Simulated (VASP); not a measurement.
These are PBE GGA with D3 dispersion (zero damping), VASP's PBE PAW potentials (set 64) (plane waves; VASP 6.6.1) values and carry that method's errors.

VASP input:

POSCAR:
```
Gd
1
    1.7894283386    -3.0993805924    -0.0000000000
    1.7894283386     3.0993805924    -0.0000000000
    0.0000000000     0.0000000000     5.6097097904
Gd
2
Direct
  0.3333330000   0.6666670000   0.2500000000
  0.6666670000   0.3333330000   0.7500000000
```

File KPOINTS:
```
k-points along high-symmetry lines
10
Line-mode
Reciprocal
  0.000000   0.000000   0.000000 ! GAMMA
  0.000000   0.500000   0.000000 ! M

  0.000000   0.500000   0.000000 ! M
 -0.333333   0.666667   0.000000 ! K

 -0.333333   0.666667   0.000000 ! K
  0.000000   0.000000   0.000000 ! GAMMA

  0.000000   0.000000   0.000000 ! GAMMA
  0.000000   0.000000   0.500000 ! A

  0.000000   0.000000   0.500000 ! A
  0.000000   0.500000   0.500000 ! L

  0.000000   0.500000   0.500000 ! L
 -0.333333   0.666667   0.500000 ! H

 -0.333333   0.666667   0.500000 ! H
  0.000000   0.000000   0.500000 ! A

  0.000000   0.500000   0.500000 ! L
  0.000000   0.500000   0.000000 ! M

 -0.333333   0.666667   0.500000 ! H
 -0.333333   0.666667   0.000000 ! K
```

### INCAR
```
SYSTEM = Gd
PREC = Accurate
ENCUT = 520
EDIFF = 1E-7
NELM = 100
ALGO = Normal
LREAL = .FALSE.
LASPH = .TRUE.
ISMEAR = 0
SIGMA = 0.05
GGA = PE
IVDW = 11
LMAXMIX = 6
LWAVE = .FALSE.
LCHARG = .FALSE.
LORBIT = 11
ICHARG = 11
```

POTCAR, in this order: Gd_3 (PBE.64 set). Program: vasp_std. Read from the step before: CHGCAR.

The run wrote:

**OUTCAR**
```
 ion  position               nearest neighbor table
   1  0.333  0.667  0.250-   2 3.48   2 3.48   2 3.48   2 3.48   2 3.48   2 3.48
   2  0.667  0.333  0.750-   1 3.48   1 3.48   1 3.48   1 3.48   1 3.48   1 3.48
  LATTYP: Found a hexagonal cell.
 ALAT       =     3.5788564983
 C/A-ratio  =     1.5674587101
 Subroutine PRICEL returns:
 Original cell was already a primitive cell.
 Subroutine GETGRP returns: Found 24 space group operations
The static configuration has the point symmetry D_3d.
 The point group associated with its full space group is D_6h.
The dynamic configuration has the point symmetry D_3d.
 Subroutine INISYM returns: Found 24 space group operations
   k-points           NKPTS =     90   k-points in BZ     NKDIM =     90   number of bands    NBANDS=     13
   number of dos      NEDOS =    301   number of ions     NIONS =      2
   total plane-waves  NPLWV =  32928
   dimension x,y,z NGX =    28 NGY =   28 NGZ =   42
   dimension x,y,z NGXF=    56 NGYF=   56 NGZF=   84
   ions per type =               2
   PREC   = accura    normal or accurate (medium, high low for compatibility)
   ISTART =      0    job   : 0-new  1-cont  2-samecut
   ICHARG =     11    charge: 1-file 2-atom 10-const
   ISPIN  =      1    spin polarized calculation?
   LNONCOLLINEAR =      F non collinear calculations
   LSORBIT =      F    spin-orbit coupling
   INIWAV =      1    electr: 0-lowe 1-rand  2-diag
   ENCUT  =  520.0 eV  38.22 Ry    6.18 a.u.   6.65  6.65 10.43*2*pi/ulx,y,z
   NELM   =    100;   NELMIN=  2; NELMDL= -5     # of ELM steps
   EDIFF  = 0.1E-06   stopping-criterion for ELM
   LREAL  =      F    real-space projection
   NLSPLINE    = F    spline interpolate recip. space projectors
   LMAXMIX     =    6 max onsite mixed and CHGCAR
   VOSKOWN=      0    Vosko Wilk Nusair interpolation
   EDIFFG = 0.1E-05   stopping-criterion for IOM
   NSW    =      0    number of steps for IOM
   NBLOCK =      1;   KBLOCK =      1    inner block; outer block
   IBRION =     -1    ionic relax: 0-MD 1-quasi-New 2-CG
   NFREE  =      0    steps in history (QN), initial steepest desc. (CG)
   ISIF   =      2    stress and relaxation
   ISYM   =      2    0-nonsym 1-usesym 2-fastsym
...
```

OSZICAR:
```
       N       E                     dE             d eps       ncg     rms          rms(c)
DAV:   1     0.410680892225E+02    0.41068E+02   -0.89876E+03  2340   0.123E+03
DAV:   2    -0.765021502194E+01   -0.48718E+02   -0.47330E+02  2545   0.242E+02
DAV:   3    -0.946908308923E+01   -0.18189E+01   -0.17157E+01  3140   0.284E+01
DAV:   4    -0.950097283098E+01   -0.31890E-01   -0.31778E-01  2902   0.382E+00
DAV:   5    -0.950190862072E+01   -0.93579E-03   -0.93547E-03  3388   0.480E-01
DAV:   6    -0.950192331313E+01   -0.14692E-04   -0.14692E-04  3132   0.474E-02
DAV:   7    -0.950192374409E+01   -0.43096E-06   -0.43037E-06  3386   0.632E-03
DAV:   8    -0.950192375653E+01   -0.12445E-07   -0.12736E-07  2265   0.748E-04
   1 F= -.10280958E+02 E0= -.10279056E+02  d E =-.380349E-02
```

File OUTCAR:
```
 val. band max:        3.5742773576   @ k =  -0.1852   0.5926   0.0000

 cond. band min:       3.5838758108   @ k =   0.0000   0.3333   0.5000



 k-point     1 :       0.0000    0.0000    0.0000
  band No.  band energies     occupation
      1     -18.7461      2.00000
      2     -17.9770      2.00000
      3     -17.9770      2.00000
      4     -17.8329      2.00000
      5     -17.8329      2.00000
      6     -17.7736      2.00000
      7      -1.2723      2.00000
      8       1.3576      2.00000
      9       5.2394      0.00000
     10       5.2394      0.00000
     11       5.2921      0.00000
     12       5.6162      0.00000
     13       5.9834      0.00000

 k-point     2 :       0.0000    0.0556    0.0000
  band No.  band energies     occupation
      1     -18.7373      2.00000
      2     -17.9959      2.00000
      3     -17.9835      2.00000
      4     -17.8531      2.00000
      5     -17.8352      2.00000
      6     -17.7778      2.00000
      7      -1.1925      2.00000
      8       1.4338      2.00000
      9       5.0131      0.00000
     10       5.1585      0.00000
     11       5.3146      0.00000
     12       5.7888      0.00000
     13       5.8989      0.00000

 k-point     3 :       0.0000    0.1111    0.0000
  band No.  band energies     occupation
      1     -18.7113      2.00000
      2     -18.0503      2.00000
      3     -18.0017      2.00000
      4     -17.9103      2.00000
      5     -17.8420      2.00000
      6     -17.7905      2.00000
      7      -0.9595      2.00000
      8       1.6502      2.00000
      9       4.6260      0.00000
     10       4.7967      0.00000
     11       5.5385      0.00000
     12       5.6530      0.00000
     13       6.0930      0.00000

 k-point     4 :       0.0000    0.1667    0.0000
  band No.  band energies     occupation
      1     -18.6697      2.00000
      2     -18.1335      2.00000
      3     -18.0286      2.00000
      4     -17.9953      2.00000
...
```

Gd is a metal: bands cross the Fermi level, and the "val. band max" and "cond. band min" lines only give the highest occupied and lowest empty states on this path, not a gap. The 4f electrons are frozen in the core of the lanthanide potential, so 4f levels and their magnetism are missing. The run is also not spin-polarised, so the exchange splitting of the valence bands in ferromagnetic Gd is missing too. The density is held fixed in this step, so its total energy and stress have no physical meaning.

The compound is Gd in the hcp structure. It was relaxed first, which changed the volume by -6 %.
